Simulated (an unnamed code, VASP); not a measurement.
**InGaAs2: VASP beside the unnamed code**

One calculation is typed for both programs; each brings its own data sets. How far apart do they land? The cell is generated by rule, not measured, and may not be a known phase. The cell is taken from a series of runs on this material, whose earlier steps may have relaxed, scaled, displaced or heated it; both programs get it as it stands.

Calculated with the unnamed code; plane waves, with VASP 6.6.1 beside it; LDA.

The structure was built from a prototype and need not be the compound's stable phase.

## Step 1: The starting structure

Symmetry: P-4m2, No. 115, tetragonal system. The conventional cell has a = 4.104 Å, b = 4.104 Å, c = 17.533 Å, α = 90.00°, β = 90.00°, γ = 90.00°. Nearest to In lie 4 As at 2.58 to 2.59 Å. In has 4 As at 2.58 Å nearest. As has 4 In at 2.58 Å nearest. As has 2 Ga at 2.45 Å and 2 In at 2.59 Å nearest. As has 4 Ga at 2.46 Å nearest. Nearest to Ga lie 4 As at 2.45 to 2.46 Å. Farther neighbours are not listed.

Coordinates:

```cif
data_structure
_symmetry_space_group_name_H-M 'P-4m2'
_symmetry_Int_Tables_number 115
_cell_length_a 4.1036
_cell_length_b 4.1036
_cell_length_c 17.5328
_cell_angle_alpha 90.000
_cell_angle_beta 90.000
_cell_angle_gamma 90.000
_cell_volume 295.25
loop_
_atom_site_label
_atom_site_type_symbol
_atom_site_symmetry_multiplicity
_atom_site_Wyckoff_symbol
_atom_site_fract_x
_atom_site_fract_y
_atom_site_fract_z
_atom_site_occupancy
In1 In 2 e 0.00000 0.00000 0.82128 1
In2 In 1 b 0.50000 0.50000 0.00000 1
As1 As 2 g 0.50000 0.00000 0.91060 1
As2 As 2 g 0.50000 0.00000 0.26874 1
As3 As 2 g 0.00000 0.50000 0.42271 1
Ga1 Ga 2 f 0.50000 0.50000 0.34535 1
Ga2 Ga 1 d 0.00000 0.00000 0.50000 1
```

## Step 2: unnamed code: relaxation of cell and atoms, LDA

The unnamed code runs on its PAW soft_1 files.

The relaxed volume is the usual yardstick between codes: in a stiff, nearly cubic crystal its relative difference is about their pressure difference at one cell divided by the bulk modulus.

input.yaml reads:

```yaml
crystal:
  lattice:
    - [4.1036486346, 0.0, 0.0]
    - [0.0, 4.1036486346, 0.0]
    - [0.0, 0.0, 17.5328153196]
  atoms:
    - { symbol: In, position: [0.0, 0.0, -0.0120521311] }
    - { symbol: As, position: [0.5, 0.0, 0.077268938] }
    - { symbol: In, position: [0.5, 0.5, 0.1666666667] }
    - { symbol: As, position: [0.0, 0.5, 0.2560643953] }
    - { symbol: In, position: [0.0, 0.0, 0.3453854644] }
    - { symbol: As, position: [0.5, 0.0, 0.4354033381] }
    - { symbol: Ga, position: [0.5, 0.5, 0.5120137532] }
    - { symbol: As, position: [0.0, 0.5, 0.5893801367] }
    - { symbol: Ga, position: [0.0, 0.0, 0.6666666667] }
    - { symbol: As, position: [0.5, 0.0, 0.7439531966] }
    - { symbol: Ga, position: [0.5, 0.5, 0.8213195801] }
    - { symbol: As, position: [0.0, 0.5, 0.8979299953] }
kpoints:
  mp_grid: { grid: [8, 8, 2] }
hamiltonian:
  xc: lda
  pseudopotentials: { kind: paw, paw: { folder: soft_1 }, xc_functional: pbe }
scf:
  occupations: { method: gaussian, width: 0.02 }
output:
  forces: true
  stress: true
  eigenvalues: true
relax:
  adjacent_minimum: "off"
  f_tol: 0.001
  max_steps: 60
  cell: { stress_tol: 0.01 }
```

Launch:

```sh
$ dft run input.yaml --threads 8 --pin off --max-ram 20480MiB --backend cpu --events-out ev --progress --plain --runs-dir out
```

Numbers of over 12 decimals in the logs are rounded to 6 here.

Output:

```text
Engine: dft, aarch64-unknown-linux-gnu
Pseudopotentials: kind: paw
Pseudopotential: In, paw, valence charge 13, recommended cutoff 420 eV (normal), soft_1/In.paw
Pseudopotential: As, paw, valence charge 15, recommended cutoff 420 eV (normal), soft_1/As.paw
Pseudopotential: Ga, paw, valence charge 13, recommended cutoff 420 eV (normal), soft_1/Ga.paw
Functional definition: SPW92
  exchange = slater_x
  correlation = pw_c
Crystal: 12 atoms, lattice volume = 295.251 Å³
Basis set: ecut = 420 eV, 5787 PW (Γ)
Bands: 101, of which v1, the nominal top of the filled ones, is band 84 counted from 1 (83 counted from 0)
Symmetry: 8 space group operations
Space group: P-4m2 (ITA 115), of the structure as read, at distance tolerance 6.7e-5 Å
k-points: 30 of 128
Non-local potential: In, projectors of the file, l = 0: 2, l = 1: 2, l = 2: 2, l = 3: 1
Non-local potential: As, projectors of the file, l = 0: 2, l = 1: 2, l = 2: 3, l = 3: 1
Non-local potential: Ga, projectors of the file, l = 0: 2, l = 1: 2, l = 2: 3, l = 3: 1
PAW form: soft (Blöchl's): semilocal exchange-correlation on the pseudo side does not see the compensation charge
PAW frozen core: In, regenerated for the run's functional, and the local potential with it (the file was generated under x = pbe(κ = 0.804, μ = 0.219515), c = pbe(β = 0.066725))
PAW frozen core: As, regenerated for the run's functional, and the local potential with it (the file was generated under x = pbe(κ = 0.804, μ = 0.219515), c = pbe(β = 0.066725))
PAW frozen core: Ga, regenerated for the run's functional, and the local potential with it (the file was generated under x = pbe(κ = 0.804, μ = 0.219515), c = pbe(β = 0.066725))
PAW one-centre angular grid: In, 590 points (default); XC on 64 Gauss nodes
PAW one-centre angular grid: As, 590 points (default); XC on 64 Gauss nodes
PAW one-centre angular grid: Ga, 590 points (default); XC on 64 Gauss nodes
Initial density: superposition of atomic densities (chi_scale 0.1, normalization cell, long waves kept (reshape's long-wave potential 0.42 eV rms))
Initial wavefunctions: pseudopotential atomic-orbital guess
Functional: x = slater, c = lda
SCF iter   1: F=—  HF=-56138.552149 eV  |F-HF|=—  |Δ(HF+E_count)|=         —  Δρ=3.49e-2  dr2=3.90e0  ethr=3.10e-3  ⟨swp⟩=6.0  Hψ=11896  notcnv=0  defer=10
preconditioner: auto → Kerker (q_TF=auto, 2.484 Å⁻¹)  [metal: Δε(μ)=0.000 eV  Ē_g=14.327 eV  σ=0.020 eV  W_gap=0.00  n_scr=84 (ndim 8)  ℏωp=22.5 eV  f_vac=0.004  D(μ)=0.88/eV (n_scr^D=4)]
SCF iter   2: F=—  HF=-56138.065451 eV  |F-HF|=—  |Δ(HF+E_count)|=   4.87e-1  Δρ=2.16e-2  dr2=2.19e0  ethr=2.32e-3  ⟨swp⟩=2.0  Hψ=3690  notcnv=0  defer=328
preconditioner: auto → Resta (q_TF=auto, 2.484 Å⁻¹)  ε∞=3.5  [insulator: Δε(μ)=0.736 eV  Ē_g=14.342 eV  σ=0.020 eV  W_gap=0.50  n_scr=84 (ndim 8)  ℏωp=22.5 eV  f_vac=0.007  D(μ)=0.88/eV (n_scr^D=4)  ε∞_Penn≈3.5]
SCF iter   3: F=—  HF=-56137.586206 eV  |F-HF|=—  |Δ(HF+E_count)|=   4.79e-1  Δρ=4.08e-3  dr2=6.06e-2  ethr=1.30e-3  ⟨swp⟩=3.0  Hψ=4066  notcnv=0  defer=331
SCF iter   4: F=—  HF=-56137.579002 eV  |F-HF|=—  |Δ(HF+E_count)|=   7.20e-3  Δρ=1.48e-3  dr2=1.19e-2  ethr=3.61e-5  ⟨swp⟩=2.5  Hψ=6068  notcnv=0  defer=334
SCF iter   5: F=—  HF=-56137.578339 eV  |F-HF|=—  |Δ(HF+E_count)|=   6.63e-4  Δρ=7.01e-4  dr2=1.68e-3  ethr=7.10e-6  ⟨swp⟩=2.0  Hψ=5392  notcnv=0  defer=334
SCF iter   6: F=—  HF=-56137.577441 eV  |F-HF|=—  |Δ(HF+E_count)|=   8.99e-4  Δρ=2.12e-4  dr2=1.13e-4  ethr=1.00e-6  ⟨swp⟩=2.0  Hψ=5292  notcnv=0  defer=334
SCF iter   7: F=—  HF=-56137.577471 eV  |F-HF|=—  |Δ(HF+E_count)|=   3.09e-5  Δρ=8.73e-5  dr2=1.91e-5  ethr=6.71e-8  ⟨swp⟩=2.0  Hψ=5199  notcnv=0  defer=334
SCF iter   8: F=—  HF=-56137.577542 eV  |F-HF|=—  |Δ(HF+E_count)|=   7.04e-5  Δρ=2.98e-5  dr2=2.01e-6  ethr=1.14e-8  ⟨swp⟩=2.0  Hψ=5288  notcnv=0  defer=334
SCF iter   9: F=-56137.577543 eV  HF=-56137.577543 eV  |F-HF|=3.34e-8  |Δ(HF+E_count)|=   1.22e-6  Δρ=5.18e-6  dr2=6.90e-8  ethr=5.95e-11  ⟨swp⟩=10.0  Hψ=17114  notcnv=0
SCF 1 converged in 9 iterations: F = -56137.577543 eV  dr2 = 6.90e-8
  greatest PAW one-centre occupation: 0.999 electrons in one spin orbital (limit 2), on the As atom at site 7 (counted from 0), in its partial waves of l = 2
relax step   1: F+E_penalty+E_count = -56137.57754300 eV  Δ(F+E_penalty+E_count) = +0.000e0 eV  max|allowed force component| = 4.662e-4 eV/Å  Δτ_max = 0.0000 Å  P = -0.000 GPa  Ω = 295.251 Å³  (9 SCF iters, dr2 threshold 1.00e-7 eV, accepted)
Initial density: handed on by an earlier stage of this run
Initial wavefunctions: pseudopotential atomic-orbital guess (no wavefunctions were taken with the density)
iter 1 solved again at ethr=1.66e-7 eV; its pass at ethr=3.10e-3 eV (dr2=2.79e-4 eV) is discarded
[...]
SCF iter   3: F=—  HF=-56137.577543 eV  |F-HF|=—  |Δ(HF+E_count)|=   3.18e-8  Δρ=1.11e-6  dr2=3.46e-9  ethr=2.73e-11  ⟨swp⟩=2.0  Hψ=5551  notcnv=0
SCF iter   4: F=—  HF=-56137.577543 eV  |F-HF|=—  |Δ(HF+E_count)|=  9.97e-10  Δρ=3.33e-7  dr2=6.66e-10  ethr=2.06e-12  ⟨swp⟩=2.0  Hψ=4651  notcnv=0
SCF iter   5: F=—  HF=-56137.577543 eV  |F-HF|=—  |Δ(HF+E_count)|=  2.69e-10  Δρ=6.74e-8  dr2=1.98e-11  ethr=1.00e-12  ⟨swp⟩=2.0  Hψ=4633  notcnv=0
SCF iter   6: F=—  HF=-56137.577543 eV  |F-HF|=—  |Δ(HF+E_count)|=    0.00e0  Δρ=3.81e-8  dr2=9.42e-12  ethr=1.00e-12  ⟨swp⟩=5.1  Hψ=13195  notcnv=0
SCF iter   7: F=-56137.577543 eV  HF=-56137.577543 eV  |F-HF|=7.28e-12  |Δ(HF+E_count)|=    0.00e0  Δρ=4.92e-9  dr2=1.35e-13  ethr=1.00e-12  ⟨swp⟩=5.0  Hψ=11992  notcnv=0
SCF 2 converged in 7 iterations: F = -56137.577543 eV  dr2 = 1.35e-13
  greatest PAW one-centre occupation: 0.999 electrons in one spin orbital (limit 2), on the As atom at site 9 (counted from 0), in its partial waves of l = 2
relax step   2: F+E_penalty+E_count = -56137.57754304 eV  Δ(F+E_penalty+E_count) = -4.152e-8 eV  max|allowed force component| = 4.709e-4 eV/Å  Δτ_max = 0.0000 Å  P = -0.000 GPa  Ω = 295.251 Å³  stress off target by 6.09e-4 GPa  SCF on the basis re-selected at this cell (its energy is not comparable with the rows above)  (7 SCF iters)
basis re-selected at this cell: Δ(F+E_penalty+E_count) = -4.152e-8 eV, ΔP = +0.000 GPa vs the last step (what re-selecting the basis moved, of the pressure what is left beyond the Pulay correction that the steps carried, after the strain that the cell walked since its last selection, with what the two solves' SCF thresholds leave and, on support functions, any second-order correction that the steps lacked; it is no m [...]
SCF converged after 7 iterations
Free energy (F): -56137.577543 eV
Harris-Foulkes:  -56137.577543 eV  (|F-HF|=7.28e-12)
Internal energy: -56137.577367 eV  (E = F + TS)
E sigma→0 (E₀):  -56137.577455 eV
Entropy (-TS):   -0.000177 eV (-0.015 meV/atom)
Fermi energy:    7.815556 eV
--- Per-component energies (eV) ---
  E_band       = -1936.922626
  E_kinetic    = 1589.943075
  E_local      = -21936.418410  (includes V_loc(G=0)·N_el)
  E_nonlocal   = -1622.256355
  E_hartree    = 11846.910751
  E_xc         = -1038.677986
  E_vxc        = -887.589003  (∫ρ·V_xc dr)
  E_paw        = -29547.721627  (= ΣΔE_a)
  E_vpaw       = -2774.422959  (= ΣTr[D̂ρ^β])
  E_aug_tail   = -0.000487  (compensation charges beyond the density's cutoff)
  E_ewald      = -15447.846750
  E_core_change = 18.490422  (= ΣΔE_core)
  E_smearing   = -0.000177  (= −TS)
  E_closure    = 0.000000  (closes the sum)
  Σ components = -56137.577543   (vs F -56137.577543, Δ=0.00e0)
--- Forces (eV/Å), atoms counted from 1 ---
  atom   1  In     0.00000000    -0.00000000    -0.00013137
  atom   2  As    -0.00000000     0.00000000     0.00016679
  atom   3  In     0.00000000    -0.00000000    -0.00000000
  atom   4  As    -0.00000000     0.00000000    -0.00016679
  atom   5  In     0.00000000     0.00000000     0.00013137
  atom   6  As    -0.00000000    -0.00000000     0.00019981
  atom   7  Ga    -0.00000000     0.00000000     0.00047093
  atom   8  As    -0.00000000     0.00000000    -0.00028014
  atom   9  Ga    -0.00000000     0.00000000     0.00000000
  atom  10  As    -0.00000000     0.00000000     0.00028014
  atom  11  Ga    -0.00000000    -0.00000000    -0.00047093
  atom  12  As    -0.00000000     0.00000000    -0.00019981
  max |Σ_I F_I| component: 2.08e-16 eV/Å
--- Stress (GPa, compression-positive) ---
       -0.000609       0.000000       0.000000
        0.000000      -0.000609       0.000000
        0.000000       0.000000      -0.000108
  P = ⅓ Tr σ = -0.0004 GPa (-0.004 kbar)
--- Band table (eV; the first three rows and the last of 30) ---
  k-point 0: bands = [... 80 lower, 6.9033, 7.6751, 7.6953, 7.8156, 7.8156, 8.8992, 8.9248, 9.4219, ... 13 higher]
  k-point 1: bands = [... 80 lower, 7.3518, 7.3518, 7.6268, 7.6268, 8.8942, 8.9023, 8.9354, 9.0460, ... 13 higher]
  k-point 2: bands = [... 80 lower, 6.8632, 6.9355, 7.3811, 7.7615, 8.9251, 9.1496, 9.4706, 9.7718, ... 13 higher]
  k-point 29: bands = [... 80 lower, 5.0035, 5.0173, 5.0173, 5.0715, 9.5355, 9.5355, 9.6569, 9.6569, ... 13 higher]
--- Relaxed structure (1 steps of the walk, 1 accepted, 1 SCFs on fresh bases) ---
  F+E_penalty+E_count = -56137.57754304 eV   max|allowed force component| = 4.709e-4 eV/Å   (the final SCF, on the basis selected at the relaxed cell)
  cell:  # Å, volume = 295.2514 Å³
    - [4.1036486346, 0.0, 0.0]
    - [0.0, 4.1036486346, 0.0]
    - [0.0, 0.0, 17.5328153196]
  atoms:
    - { symbol: In, position: [0.0, 0.0, -0.012052] }
    - { symbol: As, position: [0.500000, 0.0, 0.077269] }
    - { symbol: In, position: [0.500000, 0.500000, 0.166667] }
    - { symbol: As, position: [0.0, 0.500000, 0.256064] }
    - { symbol: In, position: [0.0, 0.0, 0.345385] }
    - { symbol: As, position: [0.500000, 0.0, 0.435403] }
    - { symbol: Ga, position: [0.500000, 0.500000, 0.512014] }
    - { symbol: As, position: [0.0, 0.500000, 0.589380] }
    - { symbol: Ga, position: [0.0, 0.0, 0.666667] }
    - { symbol: As, position: [0.500000, 0.0, 0.743953] }
    - { symbol: Ga, position: [0.500000, 0.500000, 0.821320] }
    - { symbol: As, position: [0.0, 0.500000, 0.897930] }
```

Wall time 39 s (8 threads of Arm Neoverse V1, shared host); peak memory 1.8 GiB.

The column dr2 measures how far the density is from self-consistency, as an energy; F and HF (Harris–Foulkes) agree once it is small.

(Continued in part 2 of 2.)

[Lines on the potential files, build, host, timing and source positions are cut from VASP's logs without a mark.]

[Logs are printed without paths, hosts, clocks, repeated set-up lines and the standing remarks that a program may print on its own settings, such as how far it seeks lower states.]

[Hosts, paths, dates, database ids (printed as entryN), source tags and the programs' standing remarks are cut or masked in the printed files.]

[VASP runs that did not converge can be left out without a line of their own.]
